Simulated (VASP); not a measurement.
Given:

```
Rh
1.0
    2.70805     0.00000     0.00000
    0.00000     3.82976     0.00000
    0.00000     0.00000    31.36580
Rh
12
Cartesian
  0.00000   0.00000   8.33288
  1.35403   1.91488   9.53175
  0.00000   0.00000  10.93361
  1.35403   1.91488  12.29705
  0.00000   0.00000  13.63517
  1.35403   1.91488  14.98764
  0.00000   0.00000  16.37816
  1.35403   1.91488  17.73063
  0.00000   0.00000  19.06875
  1.35403   1.91488  20.43219
  0.00000   0.00000  21.83405
  1.35403   1.91488  23.03292
```

All values below come from PBE GGA, VASP's PBE PAW potentials (set 64) (plane waves; VASP 6.6.1). Numerical set-up: PREC = Normal, 400 eV cut-off, 10×7×1 Γ-centred mesh, first-order Methfessel-Paxton smearing of 0.10 eV, potentials Rh_pv.

Predict the energy per atom (σ→0), band gap (on the k-mesh) with the smallest direct gap where there is one.

```
Property                                                     Value
------------------------  ----------------------------------------
band gap (on the k-mesh)  none (metal, semimetal or under 0.01 eV)
energy per atom (σ→0)                               -7.000 eV/atom
```

Total energies compare only between runs with the same potentials, cut-off and functional.

The cell is a thin slab with vacuum, built from Rh (fcc): (110) face.
